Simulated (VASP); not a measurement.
# La2Te3 (C2/m) in VASP: single point with PBE

Aim: the single point of La2Te3 with PBE.

Program: VASP 6.6.1. These are calculated values, not measurements. Logs are shortened: lines on timing, memory, paths and dates and some standing lists are left out, and cuts for length are marked.

## Step 1: The cell of the first run

The structure is monoclinic, space group C2/m (No. 12). The conventional cell has a = 10.402 Å, b = 8.174 Å, c = 4.655 Å, α = 90.00°, β = 102.61°, γ = 90.00°. Within 4.2 Å of La (site symmetry -1) lie 6 Te at 3.15 to 3.31 Å and 2 La at 4.09 Å. Te (site symmetry 2/m) has 4 La at 3.31 Å and 10 Te at 3.89 to 4.72 Å within 4.8 Å. Te (site symmetry m) has 4 La at 3.15 to 3.29 Å and 2 Te at 3.57 to 3.89 Å within 4.2 Å.

The cell was generated, and may not be a known phase.

## Step 2: Single point, PBE

INCAR

```
SYSTEM = La2Te3
ALGO = Normal
EDIFF = 1E-6
ENCUT = 500
GGA = PE
GGA_COMPAT = .FALSE.
ISIF = 2
ISMEAR = 0
LASPH = .TRUE.
LCHARG = .FALSE.
LMAXMIX = 6
LREAL = .FALSE.
LWAVE = .FALSE.
NBANDS = 28
NELM = 200
PREC = Accurate
SIGMA = 0.2
```

KPOINTS

```
k-points
0
G
  3 3 3
  0 0 0
```

POSCAR

```
La2Te3
1.0
    5.1672286067     -4.0869989483      0.5914307782
    5.1672286067      4.0869989483      0.5914307782
   -1.5266643500      0.0000000000      4.3979288701
La Te
2 3
Direct
    0.0000000000      0.5000000000      0.5000000000
    0.5000000000      0.0000000000      0.5000000000
    0.0000000000      0.0000000000      0.5000000000
    0.6632741497      0.6632741497     -0.0621229627
    0.3367258503      0.3367258503      1.0621229627
```

Potentials or basis: VASP PAW PBE potentials, release 64 (La, Te).

Run with:

```console
> cat potpaw_PBE.64/La/POTCAR potpaw_PBE.64/Te/POTCAR > POTCAR
> mpirun -np 1 vasp_std > vasp.out
```

OUTCAR:

```text
SYSTEM = La2Te3
   EDIFF = 1E-6
   ENCUT = 500
   GGA = PE
   ISIF = 2
   ISMEAR = 0
   LASPH = .TRUE.
   LREAL = .FALSE.
   NELM = 200
   PREC = Accurate

 ion  position               nearest neighbor table
   1  0.000  0.500  0.500-   4 3.15   5 3.15   5 3.29   4 3.29   3 3.31   3 3.31
   2  0.500  0.000  0.500-   4 3.15   5 3.15   5 3.29   4 3.29   3 3.31   3 3.31
   3  0.000  0.000  0.500-   1 3.31   2 3.31   1 3.31   2 3.31
   4  0.663  0.663  0.938-   1 3.15   2 3.15   1 3.29   2 3.29   5 3.57
   5  0.337  0.337  0.062-   1 3.15   2 3.15   1 3.29   2 3.29   4 3.57

  LATTYP: Found a base centered monoclinic cell.
 ALAT       =    10.4019309437
 B/A-ratio  =     0.7858154357
 C/A-ratio  =     0.4475487650
 COS(beta)  =    -0.2183818047

  Lattice vectors:

 A1 = (   5.1672286067,  -4.0869989483,   0.5914307782)
 A2 = (   5.1672286067,   4.0869989483,   0.5914307782)
 A3 = (  -1.5266643500,   0.0000000000,   4.3979288701)

Analysis of symmetry for initial positions (statically):
=====================================================================
 Subroutine PRICEL returns:
 Original cell was already a primitive cell.

 Routine SETGRP: Setting up the symmetry group for a
 base centered monoclinic supercell.

 Subroutine GETGRP returns: Found  4 space group operations
 (whereof  4 operations were pure point group operations)
 out of a pool of  4 trial point group operations.

The static configuration has the point symmetry C_2h.

Analysis of symmetry for dynamics (positions and initial velocities):
=====================================================================
 Subroutine PRICEL returns:
 Original cell was already a primitive cell.

 Routine SETGRP: Setting up the symmetry group for a
 base centered monoclinic supercell.

 Subroutine GETGRP returns: Found  4 space group operations
 (whereof  4 operations were pure point group operations)
 out of a pool of  4 trial point group operations.

The dynamic configuration has the point symmetry C_2h.

 Subroutine INISYM returns: Found  4 space group operations
 (whereof  4 operations are pure point group operations),
 and found     1 'primitive' translations

----------------------------------------------------------------------------------------

                                     Primitive cell

[... 79 lines left out ...]
   ENCUT  =  500.0 eV  36.75 Ry    6.06 a.u.  12.06 12.06  8.49*2*pi/ulx,y,z
   NELM   =    200;   NELMIN=  2; NELMDL= -5     # of ELM steps
   EDIFF  = 0.1E-05   stopping-criterion for ELM
   LREAL  =      F    real-space projection
   EDIFFG = 0.1E-04   stopping-criterion for IOM
   NSW    =      0    number of steps for IOM
   IBRION =     -1    ionic relax: 0-MD 1-quasi-New 2-CG
   NFREE  =      0    steps in history (QN), initial steepest desc. (CG)
   ISIF   =      2    stress and relaxation
   ISYM   =      2    0-nonsym 1-usesym 2-fastsym
   POTIM  = 0.5000    time-step for ionic-motion
   TEBEG  =    0.0;   TEEND  =   0.0 temperature during run
   PSTRESS=    0.0 pullay stress
   NELECT =      40.0000    total number of electrons
   NUPDOWN=      -1.0000    fix difference up-down
   EMIN   =  10.00;   EMAX   =-10.00  energy-range for DOS
   EFERMI =   0.00;   METHOD = LEGACY
   ISMEAR =     0;   SIGMA  =   0.20  broadening in eV -4-tet -1-fermi 0-gaus
   EFERMI_NEDOS =   21; number of points for ismear=-14 and -15
   IALGO  =     38    algorithm
   IMIX   =      4    mixing-type and parameters
     AMIX     =   0.40;   BMIX     =  1.00
     AMIX_MAG =   1.60;   BMIX_MAG =  1.00
  volume/ion in A,a.u.               =      38.63       260.67
  Fermi-wavevector in a.u.,A,eV,Ry     =   0.968592  1.830373 12.764584  0.938170
  Thomas-Fermi vector in A             =   2.098574
   LORBIT       =      0    0 simple, 1 ext, 2 COOP (PROOUT), +10 PAW based schemes
   GGA     = PE    functional components
   LHFCALC =     F    Hartree Fock is set to
   AEXX    =    0.0000 exact exchange contribution
   IVDW    =     0    specifies the selected vdW correction
   LEPSILON=     F    determine dielectric tensor
   LRPA    =     F    only Hartree local field effects (RPA)
 non-spin polarized calculation
 Gauss-broadening in eV      SIGMA  =   0.20
  energy-cutoff  :      500.00
  volume of cell :      193.14
 maximum number of plane-waves:      4933
   NGX = 25   NGY = 25   NGZ = 17

 number of electron      39.9999995 magnetization

 Free energy of the ion-electron system (eV)
  ---------------------------------------------------
  ext. energy  EPLUGINS =         0.00000000
  ---------------------------------------------------
  free energy    TOTEN  =       -25.93511556 eV

  energy without entropy =      -25.90563355  energy(sigma->0) =      -25.92037455

 E-fermi :   5.6082     XC(G=0):  -8.6933

 val. band max:        5.5881591194   @ k =   0.3333   0.3333   0.3333
 cond. band min:       5.8584709529   @ k =   0.0000   0.0000   0.0000
 fundamental gap:      0.2703118335
 Fermi energy:         5.6082445793

 k-point     1 :       0.0000    0.0000    0.0000
  band No.  band energies     occupation
      1     -27.5318      2.00000
      2     -27.5050      2.00000
      3     -11.5664      2.00000
      4     -11.2666      2.00000
      5     -11.2656      2.00000
      6     -11.2284      2.00000
[... 299 lines left out ...]
     27       7.3235      0.00000
     28       7.3523      0.00000

------------------------ aborting loop because EDIFF is reached ----------------------------------------

  FORCE on cell =-STRESS in cart. coord.  units (eV):
  Direction    XX          YY          ZZ          XY          YZ          ZX
  --------------------------------------------------------------------------------------
  -------------------------------------------------------------------------------------
  Total        0.6973642      0.2021106      0.4834316      0.0000000      0.0000000      0.2347358
  in kB        5.7850671      1.6766321      4.0103637      0.0000000      0.0000000      1.9472789
  external PRESSURE =       3.8240210 kB  Pullay stress =       0.0000000 kB

 VOLUME and BASIS-vectors are now :
 -----------------------------------------------------------------------------
  energy-cutoff  :      500.00
  volume of cell :      193.14
      direct lattice vectors                 reciprocal lattice vectors
     5.167228607 -4.086998948  0.591430778     0.093065962 -0.122339156  0.032306227
     5.167228607  4.086998948  0.591430778     0.093065962  0.122339156  0.032306227
    -1.526664350  0.000000000  4.397928870    -0.025030907  0.000000000  0.218690714

 POSITION                                       TOTAL-FORCE (eV/Angst)
 -----------------------------------------------------------------------------------
      1.82028      2.04350      2.49468         0.000000      0.000000     -0.000000
      1.82028     -2.04350      2.49468         0.000000     -0.000000     -0.000000
     -0.76333      0.00000      2.19896         0.000000      0.000000     -0.000000
      5.42275      0.00000      4.90928        -0.060787      0.000000      0.029549
      3.38504      0.00000      0.67151         0.060787      0.000000     -0.029549
 -----------------------------------------------------------------------------------
    total drift:                                0.000000      0.000000     -0.000000

  FREE ENERGIE OF THE ION-ELECTRON SYSTEM (eV)
  ---------------------------------------------------
  free  energy   TOTEN  =       -25.9351155557 eV

  energy  without entropy=      -25.9056335490  energy(sigma->0) =      -25.92037455
```

OSZICAR:

```text
N       E                     dE             d eps       ncg     rms          rms(c)
DAV:   1     0.421161244839E+03    0.42116E+03   -0.14139E+04   560   0.156E+03
DAV:   2     0.566233246433E+02   -0.36454E+03   -0.35237E+03   792   0.292E+02
DAV:   3    -0.188673382480E+02   -0.75491E+02   -0.73387E+02   828   0.159E+02
DAV:   4    -0.255566389005E+02   -0.66893E+01   -0.66286E+01  1036   0.526E+01
DAV:   5    -0.260977347899E+02   -0.54110E+00   -0.54041E+00   960   0.125E+01    0.629E+00
DAV:   6    -0.259562132737E+02    0.14152E+00   -0.13202E+00  1008   0.631E+00    0.341E+00
DAV:   7    -0.259165932038E+02    0.39620E-01   -0.51942E-01   896   0.450E+00    0.119E+00
DAV:   8    -0.259330249096E+02   -0.16432E-01   -0.76346E-02  1080   0.250E+00    0.632E-01
DAV:   9    -0.259339996912E+02   -0.97478E-03   -0.41264E-03   880   0.418E-01    0.332E-01
DAV:  10    -0.259348559970E+02   -0.85631E-03   -0.39414E-03  1024   0.489E-01    0.518E-02
DAV:  11    -0.259350319284E+02   -0.17593E-03   -0.37500E-04   928   0.109E-01    0.620E-02
DAV:  12    -0.259351064139E+02   -0.74486E-04   -0.92655E-05   944   0.590E-02    0.104E-02
DAV:  13    -0.259351149334E+02   -0.85194E-05   -0.18050E-05   832   0.237E-02    0.666E-03
DAV:  14    -0.259351155557E+02   -0.62229E-06   -0.23441E-06   744   0.113E-02
   1 F= -.25935116E+02 E0= -.25920375E+02  d E =-.294820E-01
```

Wall time 84 s (1 thread of Intel Xeon 8481C, shared host); peak memory 0.29 GiB.

What came out:

```yaml
Free_energy: -25.9351 eV
Pressure: 0.4 GPa
Largest_force: 0.068 eV/Å
Band_gap_on_the_k_mesh: zero (bands 20 and 21 overlap by 0.03 eV)
```

Forces on the atoms (eV/Å):
```
La   0.000  0.000  0.000
La   0.000  0.000  0.000
Te   0.000  0.000  0.000
Te  -0.061  0.000  0.030
Te   0.061  0.000 -0.030
```

Caveat: the k points lie up to 0.46 Å⁻¹ apart; semilocal functionals underestimate gaps, and a narrow one can read as zero; spin-orbit coupling is left out, which moves the levels of the heavy elements.

The gap in the log of VASP goes by the Fermi energy; the results here count the filled bands.